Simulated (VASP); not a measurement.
Here is the system:

```xyz
8
Lattice="4.7982 0.0000 0.0000 0.0000 4.7982 0.0000 0.0000 0.0000 4.7982" Properties=species:S:1:pos:R:3 pbc="T T T"
Cr     0.6617     0.6617     0.6617
Cr     1.7374     4.1365     3.0608
Cr     3.0608     1.7374     4.1365
Cr     4.1365     3.0608     1.7374
Ge     4.0356     4.0356     4.0356
Ge     3.1617     0.7626     1.6365
Ge     1.6365     3.1617     0.7626
Ge     0.7626     1.6365     3.1617
```

Computed with r2SCAN meta-GGA, VASP's PBE PAW potentials (set 64) (plane waves; VASP 6.6.1). Settings: 400 eV cut-off, 6×6×6 Γ-centred mesh, first-order Methfessel-Paxton smearing of 0.10 eV, potentials Cr_pv Ge_d.

The run starts ferromagnetic, with all Cr moments parallel. No other magnetic order is compared here, so this needn't be the ground state.

### Question
What does the run give for the cell moment, energy per atom (σ→0), band gap (on the k-mesh) with the smallest direct gap where there is one?

### Answer

```
Item                                                         Value
------------------------  ----------------------------------------
band gap (on the k-mesh)  none (metal, semimetal or under 0.01 eV)
cell moment                                                7.71 μB
energy per atom (σ→0)                              -14.370 eV/atom
```

### Question
Give the moment on each site (PAW-sphere projection).

### Answer

| site | moment (μB) |
|---|---|
| Cr1 | 2.03 |
| Cr2 | 2.03 |
| Cr3 | 2.03 |
| Cr4 | 2.03 |
| Ge5 | -0.14 |
| Ge6 | -0.14 |
| Ge7 | -0.14 |
| Ge8 | -0.14 |

The absolute energy has meaning only against runs of the same code, potentials and settings.

The structure comes from a computed database's CrGe entry (P2_13); how it stands against other phases isn't given here. It was relaxed first. The start is the result of an earlier pass.
